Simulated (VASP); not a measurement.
# KZrSe3 (Pm-3m) in VASP: notebook, part 2 of 3

VASP 6.6.1. Earlier steps stand in the parts before.

### Step 3. Relaxation of cell and atoms, PBEsol

This run uses another cell than the first one, of 20.63 Å³/atom.

The input, INCAR:

```
PREC = Accurate
ENCUT = 500
EDIFF = 1E-7
ISMEAR = -1
SIGMA = 0.1
LREAL = F
LASPH = T
NELM = 120
ALGO = Normal
ISIF = 3
LWAVE = F
LCHARG = F
GGA = PS
IBRION = 2
NSW = 80
EDIFFG = -0.01
GGA_COMPAT = F
NELMIN = 4
```

The input, KPOINTS:

```
Automatic mesh
0
Gamma
  4 4 4
```

The input, POSCAR:

```
KZrSe3
1.0
    4.6900000000      0.0000000000      0.0000000000
    0.0000000000      4.6900000000      0.0000000000
    0.0000000000      0.0000000000      4.6900000000
K Zr Se
1 1 3
Direct
    0.0000000000      0.0000000000      0.0000000000
    0.5000000000      0.5000000000      0.5000000000
    0.5000000000      0.5000000000      0.0000000000
    0.0000000000      0.5000000000      0.5000000000
    0.5000000000      0.0000000000      0.5000000000
```

Potentials or basis: VASP PAW PBE potentials, release 64 (K_sv, Zr_sv, Se).

Launch:

```bash
$ cat potpaw_PBE.64/K_sv/POTCAR potpaw_PBE.64/Zr_sv/POTCAR potpaw_PBE.64/Se/POTCAR > POTCAR
$ mpirun -np 1 vasp_std > vasp.out
```

OUTCAR:

```text
PREC = Accurate
   ENCUT = 500
   EDIFF = 1E-7
   ISMEAR = -1
   LREAL = F
   LASPH = T
   NELM = 120
   ISIF = 3
   GGA = PS
   IBRION = 2
   NSW = 80
   EDIFFG = -0.01
   NELMIN = 4

 ion  position               nearest neighbor table
   1  0.000  0.000  0.000-
   2  0.500  0.500  0.500-   3 2.35   4 2.35   5 2.35   3 2.35   5 2.35   4 2.35
   3  0.500  0.500  0.000-   2 2.35   2 2.35
   4  0.000  0.500  0.500-   2 2.35   2 2.35
   5  0.500  0.000  0.500-   2 2.35   2 2.35

  LATTYP: Found a simple cubic cell.
 ALAT       =     4.6900000000

  Lattice vectors:

 A1 = (   4.6900000000,   0.0000000000,   0.0000000000)
 A2 = (   0.0000000000,   4.6900000000,   0.0000000000)
 A3 = (   0.0000000000,   0.0000000000,   4.6900000000)

Analysis of symmetry for initial positions (statically):
=====================================================================
 Subroutine PRICEL returns:
 Original cell was already a primitive cell.

 Routine SETGRP: Setting up the symmetry group for a
 simple cubic supercell.

 Subroutine GETGRP returns: Found 48 space group operations
 (whereof 48 operations were pure point group operations)
 out of a pool of 48 trial point group operations.

The static configuration has the point symmetry O_h .

Analysis of symmetry for dynamics (positions and initial velocities):
[... 148 lines left out ...]
  ---------------------------------------------------
  free energy    TOTEN  =       -23.82322465 eV

  energy without entropy =      -23.72861204  energy(sigma->0) =      -23.77591834

 E-fermi :   5.0379     XC(G=0): -10.3865

 val. band max:        4.9267911939   @ k =   0.5000   0.2500   0.2500
 cond. band min:       5.1333099830   @ k =   0.0000   0.0000   0.0000
 fundamental gap:      0.2065187891
 Fermi energy:         5.0379486539

 k-point     1 :       0.0000    0.0000    0.0000
  band No.  band energies     occupation
      1     -42.9074      2.00000
      2     -24.2061      2.00000
      3     -21.4186      2.00000
      4     -21.4186      2.00000
      5     -21.4186      2.00000
      6      -8.9906      2.00000
[... 359 lines left out ...]
  FREE ENERGIE OF THE ION-ELECTRON SYSTEM (eV)
  ---------------------------------------------------
  free  energy   TOTEN  =       -27.0877763276 eV

  energy  without entropy=      -26.9531197771  energy(sigma->0) =      -27.02044805

[... ionic steps 4 to 16 ...]

--------------------------------------- Ionic step       17  -------------------------------------------

 number of electron      39.0000008 magnetization

------------------------ aborting loop because EDIFF is reached ----------------------------------------
[... 73 lines left out ...]
--------------------------------------- Ionic step       19  -------------------------------------------

 number of electron      39.0000008 magnetization

 Free energy of the ion-electron system (eV)
  ---------------------------------------------------
  ext. energy  EPLUGINS =         0.00000000
  ---------------------------------------------------
  free energy    TOTEN  =       -27.08842032 eV

  energy without entropy =      -26.95411314  energy(sigma->0) =      -27.02126673

 E-fermi :   2.2237     XC(G=0):  -8.9304

 val. band max:        2.1204433488   @ k =   0.2500   0.2500   0.2500
 cond. band min:       2.2512448332   @ k =   0.5000   0.2500   0.2500
 fundamental gap:      0.1308014843
 Fermi energy:         2.2237477789

 k-point     1 :       0.0000    0.0000    0.0000
  band No.  band energies     occupation
      1     -46.7367      2.00000
      2     -27.0887      2.00000
      3     -24.8333      2.00000
      4     -24.8333      2.00000
      5     -24.8333      2.00000
      6     -10.6402      2.00000
[... 281 lines left out ...]
  FREE ENERGIE OF THE ION-ELECTRON SYSTEM (eV)
  ---------------------------------------------------
  free  energy   TOTEN  =       -27.0884203190 eV

  energy  without entropy=      -26.9541131369  energy(sigma->0) =      -27.02126673

 reached required accuracy - stopping structural energy minimisation
```

OSZICAR:

```text
N       E                     dE             d eps       ncg     rms          rms(c)
DAV:   1     0.306714612928E+03    0.30671E+03   -0.18529E+04   460   0.152E+03
DAV:   2    -0.112499320341E+01   -0.30784E+03   -0.30527E+03   582   0.375E+02
DAV:   3    -0.238289222767E+02   -0.22704E+02   -0.22351E+02   770   0.854E+01
[... 143 lines left out ...]
DAV:   2    -0.270884209492E+02    0.10741E-05   -0.36603E-06   524   0.153E-02    0.384E-03
DAV:   3    -0.270884206173E+02    0.33191E-06   -0.11767E-06   584   0.725E-03    0.213E-03
DAV:   4    -0.270884204936E+02    0.12373E-06   -0.15417E-07   342   0.130E-03    0.936E-04
DAV:   5    -0.270884203341E+02    0.15946E-06   -0.65313E-08   238   0.153E-03    0.302E-04
DAV:   6    -0.270884203190E+02    0.15150E-07   -0.22910E-08   230   0.928E-04
  19 F= -.27088420E+02 E0= -.27021267E+02  d E =-.861344E-05
```

CONTCAR:

```text
KZrSe3
   1.00000000000000
     5.2229909893626774   -0.0000000000000000   -0.0000000000000000
    -0.0000000000000000    5.2229909893626774   -0.0000000000000000
    -0.0000000000000000    0.0000000000000000    5.2229909893626774
  K               Zr              Se
     1     1     3
Direct
     0.0000000000000000    1.0000000000000000    0.0000000000000000
     0.5000000000000000    0.5000000000000000    0.5000000000000000
     0.5000000000000000    0.5000000000000000    0.0000000000000000
     1.0000000000000000    0.5000000000000000    0.5000000000000000
     0.5000000000000000    1.0000000000000000    0.5000000000000000

  0.00000000E+00  0.00000000E+00  0.00000000E+00
  0.00000000E+00  0.00000000E+00  0.00000000E+00
  0.00000000E+00  0.00000000E+00  0.00000000E+00
  0.00000000E+00  0.00000000E+00  0.00000000E+00
  0.00000000E+00  0.00000000E+00  0.00000000E+00
```

It took 6.8 min on 1 thread of Intel Xeon 8481C, shared host; peak memory 0.22 GiB.

What came out:

```
Free energy                           : -27.0884 eV
Relaxed volume                        : 28.50 Å³/atom
Relaxed cell                          : a = 5.223 Å, b = 5.223 Å, c = 5.223 Å, α = 90.00°, β = 90.00°, γ = 90.00°
Space group after relaxing (to 0.1 Å) : Pm-3m (No. 221)
Energy gained by relaxing             : 653.0 meV/atom
Ionic steps                           : 19
Pressure after relaxing               : 0.1 GPa
Band gap on the k mesh                : zero (an odd number of electrons rules out a gap without spin polarisation)
```

The path:
| step | energy change (eV) | largest force (eV/Å) | pressure (GPa) | volume (Å³) |
| --- | --- | --- | --- | --- |
| 1 | 0.0000 | 0.0000 | 34.39 | 103.16 |
| 2 | -1.9133 | 0.0000 | -8.21 | 184.41 |
| 3 | -3.2646 | 0.0000 | -0.29 | 143.35 |
| 4 | -3.2652 | 0.0000 | 0.06 | 142.45 |
| 5 | -3.2652 | 0.0000 | 0.06 | 142.45 |
| 6 | -3.2652 | 0.0000 | 0.06 | 142.46 |
| 7 | -3.2652 | 0.0000 | 0.06 | 142.46 |
| 8 | -3.2652 | 0.0000 | 0.06 | 142.46 |
| 9 | -3.2652 | 0.0000 | 0.06 | 142.46 |
| 10 | -3.2652 | 0.0000 | 0.06 | 142.46 |
| 11 | -3.2652 | 0.0000 | 0.06 | 142.46 |
| 12 | -3.2652 | 0.0000 | 0.06 | 142.46 |
| 13 | -3.2652 | 0.0000 | 0.06 | 142.46 |
| 14 | -3.2652 | 0.0000 | 0.06 | 142.46 |
| 15 | -3.2652 | 0.0000 | 0.06 | 142.46 |
| 16 | -3.2652 | 0.0000 | 0.06 | 142.46 |
| 17 | -3.2652 | 0.0000 | 0.06 | 142.46 |
| 18 | -3.2652 | 0.0000 | 0.06 | 142.47 |
| 19 | -3.2652 | 0.0000 | 0.05 | 142.48 |

Final structure:
```
K Zr Se
1.0
     5.22299    0.00000    0.00000
     0.00000    5.22299    0.00000
     0.00000    0.00000    5.22299
K Zr Se
1 1 3
Direct
  0.00000 0.00000 0.00000
  0.50000 0.50000 0.50000
  0.50000 0.50000 0.00000
  0.00000 0.50000 0.50000
  0.50000 0.00000 0.50000
```

Caveat: the volume moved by over 15 % at a fixed basis, so the end points are rough; the PAW data sets were made with another functional, which shifts forces and pressure a little; an odd number of electrons without spin polarisation forces a metal; a magnetic or distorted state may lie lower.

(Part 2 of 3 ends here.)

The gap in the log of VASP goes by the Fermi energy; the results here count the filled bands.